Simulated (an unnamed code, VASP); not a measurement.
# HfAs2S2 (1T-HfS2 under arsenene, AB) in two plane-wave programs, part 2 of 2

Aim: how closely do two programs agree when they are given the same cell, functional and k mesh? Of the first pair: The structure shown is the start of the unnamed-code relaxation below; VASP solves that cell, so the two are compared at the walk's first step.

VASP 6.6.1 and the unnamed code.

So far: Set-up; the unnamed code: relaxation, PBE with D4; VASP: single point, PBE with D4, start cell, pair 1.

### Step 4. Comparison

Known differences besides the potentials themselves: the unnamed code cuts the interaction across the vacuum, VASP repeats the sheet with a dipole correction (LDIPOL); the data sets hold 68 valence electrons in the unnamed code (on its default PAW (the set named soft_2) files) and 32 in VASP; the cutoff is 420 eV in the unnamed code and 400 eV in VASP. Total energies have different zeros and are not compared.

Forces (eV/Å; atoms numbered as in POSCAR):

| atom | unnamed code x, y, z | VASP x, y, z |
| --- | --- | --- |
| S1 | 0.000, 0.000, 1.729 | 0.000, 0.000, 1.794 |
| S2 | 0.000, 0.000, -1.610 | 0.000, 0.000, -1.678 |
| Hf3 | 0.000, 0.000, -0.118 | 0.000, 0.000, -0.119 |
| As4 | 0.000, 0.000, 0.224 | 0.000, 0.000, 0.161 |
| As5 | 0.000, 0.000, -0.225 | 0.000, 0.000, -0.158 |

The forces differ by 34 meV/Å r.m.s., which is 5.3 % of the r.m.s. force of 0.638 eV/Å (both taken over all components). Where the cell holds vacuum, a pressure given here is an average over it and none of the material.

### Step 5. The unnamed code: relaxation, PBE with D4

This run makes the geometry at which the two programs are then compared.

The structure compared here is the end of the unnamed-code relaxation.

This is the run of step 2 again, met here at its other cell.

### Step 6. VASP: single point, PBE with D4, relaxed cell, pair 2

The same cell, functional, mesh and smearing now go to VASP, with its own data sets.

INCAR

```
SYSTEM = HfAs2S2
PREC = Accurate
ENCUT = 400
EDIFF = 1E-06
NELM = 120
ISMEAR = -1
SIGMA = 0.05
LREAL = .FALSE.
ALGO = Normal
GGA = PE
IVDW = 13
NBANDS = 22
LASPH = .TRUE.
LORBIT = 11
LWAVE = .FALSE.
LCHARG = .FALSE.
ISIF = 2
LDIPOL = .TRUE.
IDIPOL = 3
DIPOL = 0.5 0.5 0.326
LVHAR = .TRUE.
GGA_COMPAT = .FALSE.
EFERMI = MIDGAP
NELMDL = -8
KPAR = 2
```

POSCAR

```
HfAs2S2
1.0
    3.6004085227      0.0000000000      0.0000000000
   -1.8002042613      3.1180452447      0.0000000000
    0.0000000000      0.0000000000     39.0243183814
S Hf As
2 1 2
Direct
    0.6666666667      0.3333333333      0.2349809242
    0.3333333333      0.6666666667      0.3099663907
    0.0000000000      0.0000000000      0.2723786461
    0.0000000000      0.0000000000      0.3889823320
    0.6666666667      0.3333333333      0.4245352376
```

KPOINTS

```
Automatic mesh
0
Gamma
12 12 1
0 0 0
```

PAW data sets: S, Hf_pv and As (PBE family, release 64).

Launch:

```
> mpirun -np 2 vasp_std
```

Numbers of over 12 decimals in the logs are rounded to 6 here.

Output:

```text
[... set-up lines as in an earlier step ...]
 entering main loop
       N       E                     dE             d eps       ncg     rms          rms(c)
DAV:   1     0.175897521677E+03    0.17590E+03   -0.10986E+04  1028   0.853E+02
DAV:   2    -0.992974712539E+01   -0.18583E+03   -0.17949E+03  1254   0.179E+02
DAV:   3    -0.333177965338E+02   -0.23388E+02   -0.23185E+02  1052   0.655E+01
DAV:   4    -0.340173393259E+02   -0.69954E+00   -0.69583E+00  1056   0.136E+01
[...]
DAV:  25    -0.322014370625E+02   -0.20964E-05   -0.45232E-08   592   0.882E-04    0.229E-03
DAV:  26    -0.322014403870E+02   -0.33245E-05   -0.92757E-08   568   0.869E-04    0.989E-04
DAV:  27    -0.322014411911E+02   -0.80405E-06   -0.33969E-08   568   0.637E-04
   1 F= -.33516402E+02 E0= -.33515003E+02  d E =-.279846E-02
```

Hardware: 2 MPI ranks of Intel Xeon Platinum 8488C (Sapphire Rapids), shared host.

Parts of OUTCAR (step 6):

```text
  Edisp (eV):   -1.31496

  Total      -0.16631    -0.16631    -0.10303    -0.00000     0.00000    -0.00000
  in kB      -0.60820    -0.60820    -0.37678    -0.00000     0.00000    -0.00000
  external pressure =       -0.53 kB  Pullay stress =        0.00 kB

 POSITION                                       TOTAL-FORCE (eV/Angst)
 -----------------------------------------------------------------------------------
      1.80020      1.03935      9.16997         0.000000      0.000000      0.064670
     -0.00000      2.07870     12.09623        -0.000000     -0.000000     -0.068002
      0.00000      0.00000     10.62939        -0.000000      0.000000     -0.001810
      0.00000      0.00000     15.17977         0.000000      0.000000     -0.074375
      1.80020      1.03935     16.56720         0.000000      0.000000      0.079516
 -----------------------------------------------------------------------------------
    total drift:                               -0.000000     -0.000000      0.000189

  FREE ENERGIE OF THE ION-ELECTRON SYSTEM (eV)
  ---------------------------------------------------
  free  energy   TOTEN  =       -33.5164021196 eV

  energy  without entropy=      -33.5136036595  energy(sigma->0) =      -33.51500289

[... 1 part as in an earlier step ...]

[... 2 further parts left out ...]
[key lines of the parts left out:]
E-fermi :  -2.8795
```

### Step 7. Differences

What differs besides the data sets and the points named for the pairs above, as far as they apply: the data sets hold 68 valence electrons in the unnamed code (on its default PAW (the set named soft_2) files) and 32 in VASP. Total energies have different zeros and are not compared.

Compared:

| quantity | unnamed code | VASP | difference |
| --- | --- | --- | --- |
| gap on the k mesh (eV) | 0.211 | 0.231 | -0.020 |

Forces (eV/Å; atoms numbered as in POSCAR):

| atom | unnamed code x, y, z | VASP x, y, z |
| --- | --- | --- |
| S1 | 0.000, 0.000, 0.000 | 0.000, 0.000, 0.065 |
| S2 | 0.000, 0.000, 0.002 | 0.000, 0.000, -0.068 |
| Hf3 | 0.000, 0.000, -0.001 | 0.000, 0.000, -0.002 |
| As4 | 0.000, 0.000, 0.000 | 0.000, 0.000, -0.074 |
| As5 | 0.000, 0.000, 0.000 | 0.000, 0.000, 0.080 |

The forces differ by 37 meV/Å r.m.s., where the r.m.s. force is 0.001 eV/Å in the unnamed code and 0.037 eV/Å in VASP: the atoms lie near their places of rest in the unnamed code, so a percentage would say little (all taken over all components). A gap on the mesh is an upper bound, since the band edges may lie between its points; neither run holds spin-orbit coupling, which can move the band edges of a compound of Hf. Where the cell holds vacuum, a pressure given here is an average over it and none of the material.

### Step 8. Results

- r.m.s. force difference (single point, PBE with D4, start cell, pair 1): 5.3 % of the r.m.s. force
- r.m.s. force difference (single point, PBE with D4, relaxed cell, pair 2): 37 meV/Å

What this shows: The r.m.s. force difference is 37 meV/Å (single point, PBE with D4, relaxed cell, pair 2), beyond the 12 meV/Å picked in this series as the mark of a large difference. The data sets hold unlike numbers of valence electrons (68 in the unnamed code and 32 in VASP), so part of the differences may come from the potentials. What causes the difference of the single point, PBE with D4, start cell, pair 1 pair stays open here. What causes the difference of the single point, PBE with D4, relaxed cell, pair 2 pair stays open here. Such differences can come from data sets, numerical settings and the points named under the comparisons, not from the functional's error against experiment.

[Lines on the potential files, build, host, timing and source positions are cut from VASP's logs without a mark.]

[Logs are printed without paths, hosts, clocks, repeated set-up lines and the standing remarks that a program may print on its own settings, such as how far it seeks lower states.]

[Hosts, paths, dates, database ids (printed as entryN), source tags and the programs' standing remarks are cut or masked in the printed files.]

[VASP runs that did not converge can be left out without a line of their own.]
